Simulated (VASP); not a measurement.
Here is the system:

```xyz
4
Lattice="4.1687 0.0000 0.0000 0.0000 4.1687 0.0000 0.0000 0.0000 5.8461" Properties=species:S:1:pos:R:3 pbc="T T T"
In     0.0000     0.0000     0.0000
In     2.0844     2.0844     2.9230
P      2.0844     0.0000     1.4615
P      0.0000     2.0844     4.3846
```

These are PBEsol GGA, VASP's PBE PAW potentials (set 64) (plane waves; VASP) values and carry that method's errors. Settings: 400 eV cut-off, 5×5×4 Γ-centred mesh, Gaussian smearing of 0.050 eV, potentials In_d P.

Unless said otherwise, spin-orbit coupling is left out, though it shifts the bands of the heavy elements here.

Question: Predict the energy per atom (σ→0), band gap (on the k-mesh) with the smallest direct gap where there is one.

Answer: 
```json
{
 "band gap (on the k-mesh)": "0.54 eV",
 "energy per atom (σ→0)": "-4.572 eV/atom"
}
```

Only differences to runs with the same potentials and settings are physical.

The compound is InP in the zinc blende structure, in a cell that the relaxation left slightly tetragonal (c/a is 1.402, where the cubic crystal has √2), which splits the top of the valence band a little. It was relaxed first. The start is the result of an earlier pass.
